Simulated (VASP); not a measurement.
OSZICAR of a VASP run on CaF2 (fluorite):

**OSZICAR**
```
       N       E                     dE             d eps       ncg     rms          rms(c)
DAV:   1     0.234819154233E+03    0.23482E+03   -0.14909E+04   512   0.168E+03
DAV:   2    -0.847446054943E+01   -0.24329E+03   -0.23658E+03   656   0.410E+02
DAV:   3    -0.182781021084E+02   -0.98036E+01   -0.97963E+01   600   0.924E+01
DAV:   4    -0.186513083649E+02   -0.37321E+00   -0.37309E+00   872   0.135E+01
DAV:   5    -0.186533760579E+02   -0.20677E-02   -0.20677E-02   608   0.107E+00    0.806E+00
DAV:   6    -0.172996749798E+02    0.13537E+01   -0.76327E+00   536   0.191E+01    0.321E+00
DAV:   7    -0.173042086876E+02   -0.45337E-02   -0.20316E-01   672   0.404E+00    0.170E+00
DAV:   8    -0.173231802803E+02   -0.18972E-01   -0.35970E-02   656   0.238E+00    0.199E-01
DAV:   9    -0.173280134267E+02   -0.48331E-02   -0.90138E-03   672   0.734E-01    0.145E-01
DAV:  10    -0.173289482016E+02   -0.93477E-03   -0.15894E-03   584   0.319E-01    0.261E-02
DAV:  11    -0.173289598771E+02   -0.11676E-04   -0.87622E-05   728   0.774E-02    0.151E-02
DAV:  12    -0.173289685780E+02   -0.87008E-05   -0.21406E-05   600   0.434E-02    0.376E-03
DAV:  13    -0.173289689114E+02   -0.33346E-06   -0.55488E-06   752   0.183E-02    0.429E-03
DAV:  14    -0.173289683493E+02    0.56216E-06   -0.12737E-06   680   0.114E-02    0.456E-04
DAV:  15    -0.173289683798E+02   -0.30572E-07   -0.59303E-08   408   0.264E-03
   1 F= -.17328968E+02 E0= -.17328968E+02  d E =-.661296E-15
```

Which electronic solver shows in the log?

It is blocked Davidson (ALGO = Normal, or the opening steps of other solvers). The INCAR had ALGO = Normal.

Can the final energy be trusted as converged?

The calculation finished and met its thresholds. It stopped with EDIFF = 1E-7, NELM = 100 (PBE GGA, plane waves, VASP's PBE PAW potentials (set 64)).

The compound is CaF2 in the fluorite structure. This cell was strained or had an atom moved on purpose.
